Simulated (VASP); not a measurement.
VASP runs on SrTe (space group Fm-3m) share one base input (PBE GGA, plane waves, VASP's PBE PAW potentials (set 64)) and change the settings named in each case.

File POSCAR:
```
SrTe
1
    0.0000000000     3.3853660000     3.3853660000
    3.3853660000     0.0000000000     3.3853660000
    3.3853660000     3.3853660000     0.0000000000
Sr Te
1 1
Direct
  0.0000000000   0.0000000000   0.0000000000
  0.5000000000   0.5000000000   0.5000000000
```

**INCAR**
```
ISMEAR = 0
ENCUT = 300   # plane-wave cut-off (eV)
LCHARG = F
SYSTEM = SrTe
ISIF = 2
LWAVE = F
ALGO = Normal   # blocked Davidson
NELM = 100
LREAL = F   # projection in real space or not
EDIFF = 1E-6   # SCF stop (eV)
PREC = Accurate
SIGMA = 0.01   # width (eV)
LASPH = T   # aspherical one-centre terms
LMAXMIX = 4   # l cut-off of mixed one-centre charges
GGA = PE   # PBE
```

File KPOINTS:
```
Regular mesh
0
gamma
9 9 9
0 0 0
```

POTCAR, in this order: Sr_sv Te (PBE.64 set). Program: vasp_std.

| change | E(σ→0) (eV/atom) | pressure (GPa) |
|---|---|---|
| base run | -4.1328 | -0.69 |
| IVDW = 10 | -4.4562 | ___ |
| KPOINTS 6×6×6 Γ-centred mesh | -4.1324 | -0.68 |
| GGA removed, GGA_COMPAT = .FALSE., LNONCOLLINEAR = .TRUE., LSORBIT = .TRUE., MAGMOM = 0.0 0.0 0.0 0.0 0.0 0.0, POTCAR Sr_sv Te (LDA.64 set), program vasp_ncl | -4.6820 | ___ |
| KPOINTS 7×7×7 Γ-centred mesh | -4.1327 | -0.68 |
| EDIFF = 1E-12 | -4.1328 | -0.69 |

Task: Some entries are withheld; supply them.

Result: 
- GGA removed, GGA_COMPAT = .FALSE., LNONCOLLINEAR = .TRUE., LSORBIT = .TRUE., MAGMOM = 0.0 0.0 0.0 0.0 0.0 0.0, POTCAR Sr_sv Te (LDA.64 set), program vasp_ncl, pressure (GPa): -3.34
- IVDW = 10, pressure (GPa): -0.74

Energies of different potentials or functionals have different zeros.  Unless said otherwise, spin-orbit coupling is left out, though it shifts the bands of the heavy elements here. At 300 eV the pressure can carry a Pulay error.

Left out are runs that ran out of time, are held back, or changed the cell or the kind of run, fixed moments of cells without a moment, rows past the twelfth, gaps on odd meshes, pressures of charged cells and columns that move by less than the noise.

The structure comes from a computed database's SrTe entry; how it stands against other phases isn't given here. The cell was not relaxed at this level, its lattice was scaled by up to 2.5 %.
